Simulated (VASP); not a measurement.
All values below come from r2SCAN meta-GGA, VASP's PBE PAW potentials (set 64) (plane waves; VASP 6.6.1).

A VASP calculation is set up with these files.

File KPOINTS:
```
Automatic mesh
0
Gamma
10 10 10
0 0 0
```

**POSCAR**
```
AgAs
1
    3.3387446780     0.0000000000    -0.0000000000
   -0.0000000000     3.3387446780    -0.0000000000
   -0.0000000000    -0.0000000000     3.3387446780
Ag As
1 1
Direct
  0.0000000000   0.0000000000   0.0000000000
  0.5000000000   0.5000000000   0.5000000000
```

**INCAR**
```
SYSTEM = AgAs
PREC = Accurate
ENCUT = 480
EDIFF = 1E-7
NELM = 100
ALGO = Normal
LREAL = .FALSE.
LASPH = .TRUE.
ISMEAR = 1
SIGMA = 0.1
METAGGA = R2SCAN
LMIXTAU = .TRUE.
LMAXMIX = 4
LWAVE = .FALSE.
LCHARG = .FALSE.
ISIF = 2
```

POTCAR, in this order: Ag As (PBE.64 set). Program: vasp_std.

What VASP printed:

File OSZICAR:
```
       N       E                     dE             d eps       ncg     rms          rms(c)
DAV:   1     0.409818353652E+02    0.40982E+02   -0.73430E+03  1352   0.116E+03
DAV:   2    -0.376972985671E+02   -0.78679E+02   -0.73414E+02  1492   0.229E+02
DAV:   3    -0.398303629397E+02   -0.21331E+01   -0.20780E+01  1596   0.391E+01
DAV:   4    -0.398441995799E+02   -0.13837E-01   -0.13778E-01  1420   0.311E+00
DAV:   5    -0.398443104100E+02   -0.11083E-03   -0.11083E-03  1572   0.316E-01    0.653E+00
DAV:   6    -0.353341303712E+02    0.45102E+01   -0.71262E+00  1400   0.385E+01    0.846E+00
DAV:   7    -0.353789230741E+02   -0.44793E-01   -0.49140E-01  1372   0.103E+01    0.410E+00
DAV:   8    -0.353419290645E+02    0.36994E-01   -0.17296E-01  1352   0.585E+00    0.718E-01
DAV:   9    -0.353602826563E+02   -0.18354E-01   -0.50617E-02  1440   0.261E+00    0.236E-01
DAV:  10    -0.353648075674E+02   -0.45249E-02   -0.56086E-03  1408   0.884E-01    0.145E-01
DAV:  11    -0.353652973924E+02   -0.48983E-03   -0.19852E-03  1456   0.470E-01    0.479E-02
DAV:  12    -0.353652427249E+02    0.54668E-04   -0.30430E-04  1388   0.198E-01    0.408E-02
DAV:  13    -0.353653405918E+02   -0.97867E-04   -0.14949E-04  1388   0.135E-01    0.139E-02
DAV:  14    -0.353653446327E+02   -0.40408E-05   -0.48695E-06  1504   0.195E-02    0.425E-03
DAV:  15    -0.353653437190E+02    0.91366E-06   -0.17446E-07  1116   0.491E-03    0.274E-03
DAV:  16    -0.353653458855E+02   -0.21665E-05   -0.13504E-06  1420   0.123E-02    0.101E-03
DAV:  17    -0.353653460329E+02   -0.14737E-06   -0.11412E-07  1076   0.360E-03    0.654E-04
DAV:  18    -0.353653460203E+02    0.12594E-07   -0.41060E-08   716   0.270E-03
   1 F= -.35365346E+02 E0= -.35365759E+02  d E =0.123952E-02
```

File OUTCAR:
```
------------------------ aborting loop because EDIFF is reached ----------------------------------------
  FORCE on cell =-STRESS in cart. coord.  units (eV):
  Direction    XX          YY          ZZ          XY          YZ          ZX
  --------------------------------------------------------------------------------------
  Total        0.0593896      0.0593896      0.0593896     -0.0000000     -0.0000000     -0.0000000
  in kB        2.5566503      2.5566503      2.5566503     -0.0000000     -0.0000000     -0.0000000
  external PRESSURE =       2.5566503 kB  Pullay stress =       0.0000000 kB
  volume of cell :       37.22
      direct lattice vectors                 reciprocal lattice vectors
     3.338744678  0.000000000  0.000000000     0.299513768  0.000000000  0.000000000
     0.000000000  3.338744678  0.000000000     0.000000000  0.299513768  0.000000000
     0.000000000  0.000000000  3.338744678     0.000000000  0.000000000  0.299513768
 POSITION                                       TOTAL-FORCE (eV/Angst)
 -----------------------------------------------------------------------------------
      0.00000      0.00000      0.00000         0.000000      0.000000      0.000000
      1.66937      1.66937      1.66937         0.000000      0.000000      0.000000
 -----------------------------------------------------------------------------------
    total drift:                               -0.000000      0.000000      0.000000
  FREE ENERGIE OF THE ION-ELECTRON SYSTEM (eV)
  ---------------------------------------------------
  free  energy   TOTEN  =       -35.3653460203 eV

  energy  without entropy=      -35.3665855387  energy(sigma->0) =      -35.36575919
```
(Selected blocks of OUTCAR.)

The structure was generated: AgAs was put into the CsCl type (Pm-3m), which need not be its known phase. It was relaxed first with PBE, not r2SCAN, which changed the volume by +13 %, so some pressure remains in this r2SCAN run.
